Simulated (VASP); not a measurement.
Band gaps of GaAs (space group P6_3mc) from VASP (PAW), without and with spin-orbit coupling. Semilocal levels are at their own relaxed cell, hybrids and mBJ at PBE's; 0.00 means no gap at that level.

The cell of the PBEsol run:

```xyz
4
Lattice="3.9873 0.0000 0.0000 -1.9937 3.4531 0.0000 0.0000 0.0000 6.5725" Properties=species:S:1:pos:R:3 pbc="T T T"
Ga     0.0000     2.3021     6.5718
Ga     1.9937     1.1510     3.2855
As     0.0000     2.3021     2.4588
As     1.9937     1.1510     5.7451
```

```
level   gap without SOC (eV)  gap with SOC (eV)  shift (eV)
------  --------------------  -----------------  ----------
PBEsol                  0.45                ___         ___
```

**Question.** Complete the blanks.

**Answer.** 
- PBEsol, gap with SOC (eV): 0.34
- PBEsol, shift (eV): -0.11

Only levels that ran to the end are used. Left out are those held back, those with too coarse a band path, GW runs whose mesh misses a band edge, hybrids' fits of cells that aren't cubic and levels without matching references; a question may draw on a part of the rest.

The structure comes from a computed database's GaAs entry (P6_3mc); how it stands against other phases isn't given here. It was relaxed first. Symmetry was kept, so distortions that lower it aren't found.
